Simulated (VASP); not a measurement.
These are PBE GGA, VASP's PBE PAW potentials (set 64) (plane waves; VASP) values and carry that method's errors.

A VASP calculation is set up with these files.

File POSCAR:
```
Pd32C
1
    7.8862452592    -0.0000000000    -0.0000000000
   -0.0000000000     7.8862452592     0.0000000000
    0.0000000000     0.0000000000     7.8862452592
Pd C
32 1
Direct
  0.5003920000   0.0016050000  -0.0016130000
  0.7500840000   0.2530300000   0.0030560000
  0.7471120000  -0.0022580000   0.2465410000
 -0.0004560000  -0.0036260000  -0.0003330000
  0.2511500000   0.2482920000   0.0013590000
  0.5007010000   0.4963290000   0.0004540000
  0.7481430000   0.7493450000  -0.0016690000
  0.2514890000  -0.0004590000   0.2473540000
  0.5003440000   0.2521620000   0.2485070000
  0.7478560000   0.4991360000   0.2533650000
  0.5036710000   0.0013290000   0.5031070000
  0.7526660000   0.2490590000   0.4968550000
  0.7511830000   0.0004460000   0.7489320000
 -0.0021200000   0.4992790000  -0.0002400000
  0.2482200000   0.7483940000  -0.0003260000
  0.0027800000   0.2506650000   0.2483300000
  0.2482880000   0.4996500000   0.2477280000
  0.4976970000   0.7501080000   0.2468170000
 -0.0001270000  -0.0010630000   0.5016020000
  0.2519030000   0.2514740000   0.5014590000
  0.4990250000   0.5012970000   0.4987650000
  0.7505610000   0.7486570000   0.4995770000
  0.2466180000  -0.0019850000   0.7536370000
  0.4979220000   0.2514770000   0.7511600000
  0.7517270000   0.4998080000   0.7507450000
 -0.0033400000   0.7467040000   0.2476780000
 -0.0026850000   0.4969160000   0.4971410000
  0.2504110000   0.7475920000   0.5034870000
  0.0014010000   0.2503160000   0.7515980000
  0.2481790000   0.5032910000   0.7526160000
  0.5017450000   0.7498480000   0.7526380000
  0.0018880000   0.7512360000   0.7531930000
  0.2510310000   0.4989660000   0.5004080000
```

**KPOINTS**
```
Automatic mesh
0
Monkhorst-Pack
2 2 2
0 0 0
```

### INCAR
```
# general
SYSTEM =Pd32C
PREC   =Normal
ENCUT  =400
LREAL  =Auto
LASPH  =.TRUE.
ISYM   =0

# electronic loop
EDIFF  =1E-5
NELM   =100
NELMIN =4
ALGO   =Fast
LMAXMIX=4

# smearing
ISMEAR =1
SIGMA  =0.1

# functional
GGA    =PE

# ions
IBRION =2
NSW    =60
ISIF   =2
EDIFFG =-0.03

# output
LWAVE  =.FALSE.
LCHARG =.FALSE.
```

POTCAR, in this order: Pd C (PBE.64 set). Program: vasp_std.

The resulting files:

### OUTCAR
```
 ion  position               nearest neighbor table
   1  0.500  0.002  0.998-   3 2.76   5 2.77  24 2.77  31 2.77   8 2.78  23 2.78  18 2.79   7 2.79
                            13 2.79   9 2.79   2 2.79  15 2.82
   2  0.750  0.253  0.003-   6 2.75  14 2.76   9 2.76  10 2.77  16 2.78   3 2.78  25 2.78   1 2.79
                            29 2.80  24 2.81   4 2.82  13 2.83
   3  0.747  0.998  0.247-   1 2.76   7 2.77  18 2.77   2 2.78   4 2.78  11 2.79  26 2.79   9 2.80
                            12 2.80  22 2.80  19 2.83  16 2.84
   4  1.000  0.996  1.000-  32 2.74  23 2.75  15 2.77  26 2.78   7 2.78  13 2.78   3 2.78   8 2.79
                            29 2.80  16 2.80   5 2.81   2 2.82
   5  0.251  0.248  0.001-   8 2.76  16 2.76   1 2.77   9 2.77  24 2.77   6 2.77  17 2.78  23 2.78
                            29 2.79   4 2.81  30 2.81  14 2.81
   6  0.501  0.496  0.000-   9 2.74   2 2.75  24 2.76   5 2.77  17 2.79  10 2.79  18 2.79  30 2.79
                             7 2.79  25 2.79  31 2.80  15 2.81
   7  0.748  0.749  0.998-  31 2.74   3 2.77  25 2.77  26 2.78   4 2.78  18 2.78  32 2.78  14 2.79
                             1 2.79   6 2.79  13 2.79  10 2.82
   8  0.251  1.000  0.247-   5 2.76  18 2.76   1 2.78  15 2.78   4 2.79  16 2.79   9 2.80  19 2.82
                            20 2.82  26 2.83  11 2.83  28 2.83
   9  0.500  0.252  0.249-   6 2.74  10 2.76   2 2.76   5 2.77  21 2.78  17 2.79   1 2.79  12 2.79
                             3 2.80  20 2.80   8 2.80  11 2.82
  10  0.748  0.499  0.253-  27 2.75  12 2.75  21 2.76   9 2.76  22 2.76  26 2.77   2 2.77   6 2.79
                            18 2.79  16 2.81  14 2.81   7 2.82
  11  0.504  0.001  0.503-  13 2.75  12 2.77  24 2.78  22 2.79   3 2.79  31 2.79  20 2.80   9 2.82
                            28 2.83  18 2.83  23 2.83   8 2.83
  12  0.753  0.249  0.497-  27 2.75  10 2.75  11 2.77  19 2.77  16 2.78   9 2.79  13 2.79   3 2.80
                            29 2.81  25 2.81  21 2.82  24 2.84
...
```

### OSZICAR
```
...
RMM:   3    -0.174789262176E+03   -0.64875E-01   -0.40287E-01  1552   0.162E+00    0.353E+00
RMM:   4    -0.174729407399E+03    0.59855E-01   -0.13057E-01  1552   0.914E-01    0.163E+00
RMM:   5    -0.174721811300E+03    0.75961E-02   -0.35219E-02  1555   0.467E-01    0.120E+00
RMM:   6    -0.174716178735E+03    0.56326E-02   -0.14476E-02  1552   0.294E-01    0.738E-01
RMM:   7    -0.174715386312E+03    0.79242E-03   -0.10639E-02  1559   0.240E-01    0.698E-01
RMM:   8    -0.174713497786E+03    0.18885E-02   -0.54062E-03  1552   0.176E-01    0.433E-01
RMM:   9    -0.174712618491E+03    0.87929E-03   -0.22496E-03  1552   0.112E-01    0.257E-01
RMM:  10    -0.174712023422E+03    0.59507E-03   -0.71170E-04  1552   0.661E-02    0.931E-02
RMM:  11    -0.174712014753E+03    0.86697E-05   -0.16592E-04  1552   0.282E-02    0.911E-02
RMM:  12    -0.174711987879E+03    0.26874E-04   -0.13136E-04  1552   0.244E-02    0.663E-02
RMM:  13    -0.174711955295E+03    0.32584E-04   -0.47389E-05  1286   0.162E-02    0.279E-02
RMM:  14    -0.174711954728E+03    0.56675E-06   -0.12707E-05   867   0.781E-03
   2 F= -.17471195E+03 E0= -.17471755E+03  d E =-.232306E+00
       N       E                     dE             d eps       ncg     rms          rms(c)
DAV:   1    -0.174712382027E+03   -0.42673E-03   -0.75231E-01  1616   0.172E+00    0.223E-01
RMM:   2    -0.174713269634E+03   -0.88761E-03   -0.95424E-03  1552   0.264E-01    0.154E-01
RMM:   3    -0.174713541746E+03   -0.27211E-03   -0.20421E-03  1552   0.114E-01    0.227E-01
RMM:   4    -0.174713310530E+03    0.23122E-03   -0.61962E-04  1552   0.626E-02    0.111E-01
RMM:   5    -0.174713264436E+03    0.46094E-04   -0.16567E-04  1556   0.323E-02    0.764E-02
RMM:   6    -0.174713241581E+03    0.22855E-04   -0.63250E-05  1532   0.194E-02    0.527E-02
RMM:   7    -0.174713239250E+03    0.23315E-05   -0.55182E-05  1401   0.169E-02
   3 F= -.17471324E+03 E0= -.17471882E+03  d E =-.233591E+00
       N       E                     dE             d eps       ncg     rms          rms(c)
DAV:   1    -0.174734776545E+03   -0.21535E-01   -0.17960E+01  1552   0.840E+00    0.562E-01
RMM:   2    -0.174755947535E+03   -0.21171E-01   -0.19937E-01  1552   0.128E+00    0.710E-01
RMM:   3    -0.174756354792E+03   -0.40726E-03   -0.38923E-02  1552   0.508E-01    0.549E-01
RMM:   4    -0.174755951846E+03    0.40295E-03   -0.89652E-03  1552   0.235E-01    0.362E-01
RMM:   5    -0.174755351250E+03    0.60060E-03   -0.23330E-03  1552   0.123E-01    0.246E-01
RMM:   6    -0.174755092503E+03    0.25875E-03   -0.79132E-04  1552   0.689E-02    0.237E-01
RMM:   7    -0.174754797797E+03    0.29471E-03   -0.13991E-03  1552   0.840E-02    0.226E-01
RMM:   8    -0.174754600067E+03    0.19773E-03   -0.10765E-03  1552   0.764E-02    0.123E-01
RMM:   9    -0.174754552353E+03    0.47714E-04   -0.38028E-04  1552   0.475E-02    0.737E-02
RMM:  10    -0.174754471393E+03    0.80961E-04   -0.88829E-05  1552   0.231E-02    0.353E-02
RMM:  11    -0.174754458253E+03    0.13139E-04   -0.20330E-05   850   0.104E-02    0.268E-02
RMM:  12    -0.174754448850E+03    0.94031E-05   -0.18102E-05   823   0.922E-03
   4 F= -.17475445E+03 E0= -.17476102E+03  d E =-.412096E-01
       N       E                     dE             d eps       ncg     rms          rms(c)
DAV:   1    -0.174754437807E+03    0.20446E-04   -0.82280E+00  1552   0.568E+00    0.386E-01
RMM:   2    -0.174764328096E+03   -0.98903E-02   -0.92070E-02  1552   0.868E-01    0.501E-01
RMM:   3    -0.174764361510E+03   -0.33414E-04   -0.17969E-02  1552   0.346E-01    0.376E-01
RMM:   4    -0.174764160228E+03    0.20128E-03   -0.41593E-03  1552   0.160E-01    0.241E-01
RMM:   5    -0.174763888145E+03    0.27208E-03   -0.10778E-03  1555   0.838E-02    0.165E-01
RMM:   6    -0.174763770458E+03    0.11769E-03   -0.36101E-04  1552   0.466E-02    0.158E-01
RMM:   7    -0.174763640655E+03    0.12980E-03   -0.67200E-04  1552   0.580E-02    0.153E-01
RMM:   8    -0.174763560732E+03    0.79923E-04   -0.44564E-04  1552   0.498E-02    0.879E-02
RMM:   9    -0.174763535474E+03    0.25258E-04   -0.16576E-04  1548   0.311E-02    0.507E-02
RMM:  10    -0.174763498090E+03    0.37384E-04   -0.40093E-05  1141   0.154E-02    0.224E-02
RMM:  11    -0.174763492044E+03    0.60467E-05   -0.97647E-06   820   0.723E-03
   5 F= -.17476349E+03 E0= -.17477064E+03  d E =-.502528E-01
       N       E                     dE             d eps       ncg     rms          rms(c)
DAV:   1    -0.174763469935E+03    0.28155E-04   -0.79494E-02  1616   0.558E-01    0.426E-02
RMM:   2    -0.174763590015E+03   -0.12008E-03   -0.96645E-04  1552   0.875E-02    0.773E-02
RMM:   3    -0.174763567111E+03    0.22904E-04   -0.20046E-04  1552   0.366E-02    0.381E-02
RMM:   4    -0.174763567569E+03   -0.45815E-06   -0.48669E-05  1385   0.172E-02
   6 F= -.17476357E+03 E0= -.17477068E+03  d E =-.503283E-01
       N       E                     dE             d eps       ncg     rms          rms(c)
DAV:   1    -0.174765584180E+03   -0.20171E-02   -0.22040E+00  1552   0.296E+00    0.174E-01
RMM:   2    -0.174767897790E+03   -0.23136E-02   -0.23977E-02  1552   0.446E-01    0.181E-01
RMM:   3    -0.174768225776E+03   -0.32799E-03   -0.46819E-03  1552   0.174E-01    0.174E-01
RMM:   4    -0.174768171236E+03    0.54540E-04   -0.10728E-03  1562   0.801E-02    0.107E-01
RMM:   5    -0.174768111017E+03    0.60219E-04   -0.27113E-04  1554   0.418E-02    0.787E-02
RMM:   6    -0.174768084649E+03    0.26368E-04   -0.86741E-05  1546   0.226E-02    0.847E-02
RMM:   7    -0.174768037412E+03    0.47237E-04   -0.21066E-04  1558   0.319E-02    0.704E-02
RMM:   8    -0.174768031414E+03    0.59975E-05   -0.15867E-04  1549   0.294E-02    0.511E-02
RMM:   9    -0.174768024037E+03    0.73775E-05   -0.48053E-05  1315   0.169E-02
   7 F= -.17476802E+03 E0= -.17477535E+03  d E =-.445647E-02
       N       E                     dE             d eps       ncg     rms          rms(c)
DAV:   1    -0.174766431690E+03    0.15997E-02   -0.21472E+00  1552   0.292E+00    0.175E-01
RMM:   2    -0.174768720319E+03   -0.22886E-02   -0.23965E-02  1552   0.443E-01    0.186E-01
RMM:   3    -0.174769045351E+03   -0.32503E-03   -0.47119E-03  1552   0.175E-01    0.176E-01
RMM:   4    -0.174768994519E+03    0.50831E-04   -0.11064E-03  1553   0.816E-02    0.107E-01
RMM:   5    -0.174768937189E+03    0.57331E-04   -0.28738E-04  1558   0.431E-02    0.738E-02
RMM:   6    -0.174768911188E+03    0.26000E-04   -0.83057E-05  1545   0.223E-02    0.764E-02
RMM:   7    -0.174768868943E+03    0.42245E-04   -0.16186E-04  1552   0.282E-02    0.620E-02
RMM:   8    -0.174768862725E+03    0.62180E-05   -0.15209E-04  1550   0.285E-02    0.450E-02
RMM:   9    -0.174768861829E+03    0.89549E-06   -0.41161E-05  1191   0.156E-02
   8 F= -.17476886E+03 E0= -.17477633E+03  d E =-.529426E-02
       N       E                     dE             d eps       ncg     rms          rms(c)
DAV:   1    -0.174768855536E+03    0.71890E-05   -0.11097E-01  1556   0.665E-01    0.366E-02
RMM:   2    -0.174768977008E+03   -0.12147E-03   -0.11307E-03  1552   0.989E-02    0.529E-02
RMM:   3    -0.174768978297E+03   -0.12894E-05   -0.22112E-04  1552   0.382E-02    0.323E-02
RMM:   4    -0.174768977243E+03    0.10540E-05   -0.48541E-05  1416   0.170E-02
   9 F= -.17476898E+03 E0= -.17477650E+03  d E =-.540967E-02
       N       E                     dE             d eps       ncg     rms          rms(c)
DAV:   1    -0.174769316161E+03   -0.33786E-03   -0.69464E-01  1552   0.166E+00    0.847E-02
RMM:   2    -0.174770013573E+03   -0.69741E-03   -0.72278E-03  1552   0.248E-01    0.767E-02
RMM:   3    -0.174770163433E+03   -0.14986E-03   -0.14565E-03  1552   0.964E-02    0.958E-02
RMM:   4    -0.174770136744E+03    0.26689E-04   -0.31502E-04  1552   0.434E-02    0.459E-02
RMM:   5    -0.174770127024E+03    0.97194E-05   -0.79869E-05  1551   0.227E-02
  10 F= -.17477013E+03 E0= -.17477763E+03  d E =-.114978E-02
```

**OUTCAR**
```
------------------------ aborting loop because EDIFF is reached ----------------------------------------
  FORCE on cell =-STRESS in cart. coord.  units (eV):
  Direction    XX          YY          ZZ          XY          YZ          ZX
  --------------------------------------------------------------------------------------
  Total        8.3177673      8.2839174      8.3228207     -0.0021085      0.0114482     -0.0037951
  in kB       27.1710555     27.0604806     27.1875630     -0.0068878      0.0373970     -0.0123970
  external PRESSURE =      27.1396997 kB  Pullay stress =       0.0000000 kB
  volume of cell :      490.47
      direct lattice vectors                 reciprocal lattice vectors
     7.886245259  0.000000000  0.000000000     0.126803056  0.000000000  0.000000000
     0.000000000  7.886245259  0.000000000     0.000000000  0.126803056  0.000000000
     0.000000000  0.000000000  7.886245259     0.000000000  0.000000000  0.126803056
 POSITION                                       TOTAL-FORCE (eV/Angst)
 -----------------------------------------------------------------------------------
      3.94228      0.00256      7.88186        -0.014019     -0.007945      0.004900
      5.91461      1.97161      0.00414         0.003817      0.009051     -0.006150
      5.90860      7.88184      1.97009         0.011623     -0.000834      0.014690
      7.88399      7.87894      0.00347         0.010215      0.013293     -0.000718
      1.96955      1.96142      0.00211         0.005258     -0.009821     -0.004254
      3.94793      3.93793      7.88503         0.012268      0.003769     -0.002496
      5.90802      5.90749      7.88408         0.012654     -0.005567      0.006514
      1.97536      7.87998      1.96261        -0.009377      0.002077      0.007829
      3.96614      1.94230      1.94997        -0.010321      0.007626     -0.001474
      5.90806      3.93960      1.96572         0.011239      0.001208     -0.011063
      3.95357      7.88314      3.94880        -0.011130      0.002606     -0.009116
      5.91808      1.95866      3.93838        -0.006653     -0.006806      0.016144
      5.91879      0.00323      5.91445        -0.004994     -0.006975     -0.010932
      7.87408      3.93967      0.00580        -0.007150     -0.004856     -0.011030
      1.96899      5.91989      0.00035         0.005820      0.000175      0.003690
      7.86327      1.93699      1.94726         0.002731      0.015580     -0.000066
      1.96959      3.94002      1.92688         0.007363      0.005562     -0.006027
      3.96550      5.93938      1.94459        -0.010876     -0.014846      0.007192
      7.87896      7.88065      3.93999        -0.004065      0.003035      0.007449
      1.97279      1.92161      3.94685         0.001807     -0.012189     -0.003759
      3.98989      3.94321      3.94647        -0.017379     -0.005575     -0.003319
      5.91323      5.92276      3.94394         0.004179     -0.001336     -0.002245
      1.96948      7.88230      5.92913         0.001367      0.006111     -0.013344
      3.97141      1.94781      5.93892        -0.016564     -0.002564      0.002540
      5.91773      3.93635      5.91902        -0.000491      0.005531      0.024870
      7.85416      5.93495      1.94588         0.016198      0.000711      0.006829
      7.83912      3.93847      3.94053        -0.007225      0.006611      0.002484
      1.97070      5.95939      3.94703         0.002698      0.020128     -0.004233
      7.86346      1.94110      5.94230        -0.006161      0.010856     -0.002189
      1.96614      3.94227      5.96314         0.009624     -0.003239     -0.000957
      3.97130      5.93919      5.94186        -0.010573     -0.018433     -0.001572
      7.85495      5.93728      5.94168         0.013371     -0.009830     -0.003778
      1.97094      3.94119      3.94544         0.004745     -0.003114     -0.006410
 -----------------------------------------------------------------------------------
    total drift:                               -0.001443      0.006967     -0.011356
  FREE ENERGIE OF THE ION-ELECTRON SYSTEM (eV)
  ---------------------------------------------------
  free  energy   TOTEN  =      -174.7701270245 eV

  energy  without entropy=     -174.7926469647  energy(sigma->0) =     -174.77763367

 reached required accuracy - stopping structural energy minimisation
```
(Selected blocks of OUTCAR.)

**CONTCAR**
```
Pd32C
   1.00000000000000
     7.8862452591999999    0.0000000000000000    0.0000000000000000
     0.0000000000000000    7.8862452591999999    0.0000000000000000
     0.0000000000000000    0.0000000000000000    7.8862452591999999
  Pd              C
    32     1
Direct
     0.4998927289917378    0.0003243099647993    0.9994434695976543
     0.7499909833978387    0.2500061540980220    0.0005251126586039
     0.7492281246294556    0.9994414384981849    0.2498139022339947
     0.9997144416896836    0.9990733975762012    0.0004402705532785
     0.2497450957858861    0.2487142138303527    0.0002678883422638
     0.5006095636685393    0.4993415825273165    0.9998463950680589
     0.7491543730578727    0.7490879386766112    0.9997253638197924
     0.2504813512803934    0.9992060309915444    0.2488655196684570
     0.5029183566911032    0.2462897747050089    0.2472619348739759
     0.7491601434051688    0.4995535120680913    0.2492596782860456
     0.5013247175532776    0.9996060047000918    0.5007202742226819
     0.7504302103965604    0.2483637657653990    0.4993981734342428
     0.7505207908349856    0.0004089420661735    0.7499708866871431
     0.9984577378905309    0.4995619641834837    0.0007349348155180
     0.2496733499008126    0.7506600393423986    0.0000447798836850
     0.9970868511955907    0.2456162134140900    0.2469186392113418
     0.2497503511377563    0.4996061831261782    0.2443341408469966
     0.5028371032263066    0.7531310837749584    0.2465802712558249
     0.9990765378643717    0.9992908597515671    0.4996025746953024
     0.2501561127984196    0.2436662332389686    0.5004726507758133
     0.5059299478237438    0.5000107848497735    0.5004249634157373
     0.7498154888842623    0.7510236487975466    0.5001039785454949
     0.2497359556577166    0.9995001679674164    0.7518313503206930
     0.5035867637301602    0.2469887999671744    0.7530727349892751
     0.7503867560162072    0.4991417313451205    0.7505494790819338
     0.9959319651780588    0.7525699321996210    0.2467430763321417
     0.9940240315255389    0.4994102340367376    0.4996707644288853
     0.2498909708863896    0.7556684347421222    0.5004953592509552
     0.9971106049723699    0.2461370655302792    0.7535017128974060
     0.2493120704603980    0.4998916740423753    0.7561442918769415
     0.5035724717175463    0.7531080258376905    0.7534465379957122
     0.9960315517151855    0.7528648851149349    0.7534228034941824
     0.2499214960361352    0.4997549732697675    0.5002940864399757
```

At this cut-off the stress carries a Pulay error, which pulls relaxed volumes low.

The cell is a supercell with a defect, built from Pd (fcc): one C atom in an octahedral interstitial site, an endpoint of its hop between such sites. The cell was held fixed while the atoms relaxed. The run is not spin-polarised, so no state with unpaired spins was tried.
